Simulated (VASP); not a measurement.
# Na2Ta2Ge2O9 (a cell with a defect): single point with PBE

Na2Ta2Ge2O9 (a cell with a defect):

```
Na Ta Ge O
1.0
     3.38803    4.49203   -0.06395
     3.52316   -4.59572    0.09178
     3.11700    0.07017   -6.75633
Na Ta Ge O
2 2 2 9
Direct
  0.32585 0.66576 0.25537
  0.68158 0.33458 0.73771
  0.00441 0.00830 0.99583
  0.00207 0.00695 0.49741
  0.32162 0.67740 0.74202
  0.68968 0.32014 0.24749
  0.06355 0.92429 0.26204
  0.94472 0.06453 0.74413
  0.25197 0.36071 0.91928
  0.37002 0.25454 0.41916
  0.74358 0.63734 0.08456
  0.28273 0.87651 0.88960
  0.08511 0.70346 0.61490
  0.69446 0.09225 0.11929
  0.89270 0.30135 0.39385
```

The cell was built by a generator and needn't be a form met in nature.

| Property | Result |
| --- | --- |
| Program | VASP 6.6.1 |
| Task | single point |
| Functional | PBE |
| Potentials or basis | VASP PAW PBE potentials, release 64 (Na_pv, Ta_pv, Ge_d, O) |
| Cutoff | 520 eV |
| k mesh | 3 × 3 × 2 |
| Occupations | fermi-dirac, width 0.05 eV |
| Spin | no spin polarisation |

```json
{
 "Pressure": "-1.0 GPa",
 "Largest force": "2.658 eV/Å",
 "Band gap on the k mesh": "1.66 eV, indirect (least direct gap 1.80 eV)"
}
```

Forces in eV/Å, atoms in the order of the input:
```
Na  -0.019 -0.104  0.084
Na  -0.122  0.043 -0.144
Ta   0.074  1.450  0.205
Ta   1.383  1.556  0.372
Ge   1.428  1.452  1.709
Ge   0.223 -1.110  1.000
O   -0.834 -0.381  0.922
O    0.243 -1.026 -1.468
O   -1.058 -0.128 -0.292
O   -1.000 -0.036 -0.102
O   -0.185  1.044 -1.024
O    0.642 -0.775 -0.991
O   -0.667 -0.693  0.099
O    0.366 -1.051 -0.459
O   -0.474 -0.242  0.089
```

Stress tensor (GPa, compression positive):
```
-3.34  1.03 -3.16
 1.03 -1.17  3.08
-3.16  3.08  1.43
```

Levels at points of the mesh, in eV from the valence-band top:
| k point | band 55 | band 56 | band 57 | band 58 | band 59 | band 60 | band 61 | band 62 | band 63 | band 64 |
| --- | --- | --- | --- | --- | --- | --- | --- | --- | --- | --- |
| (0.00, 0.00, 0.00) | -1.99 | -1.82 | -1.72 | -1.44 | -0.57 | 1.66 | 2.47 | 2.58 | 2.82 | 3.47 |
| (0.00, 0.00, 0.50) | -2.05 | -1.82 | -1.78 | -1.54 | -0.24 | 2.18 | 2.45 | 3.06 | 3.22 | 3.32 |

Run time: 7.1 min on 1 thread of Intel(R) Xeon(R) 6975P-C (Granite Rapids) (shared host), peak memory 0.42 GiB.

Caveat: the k mesh is coarse (spacing up to 0.46 Å⁻¹), so the values aren't converged; spin-orbit coupling is left out, which moves the levels of the heavy elements.
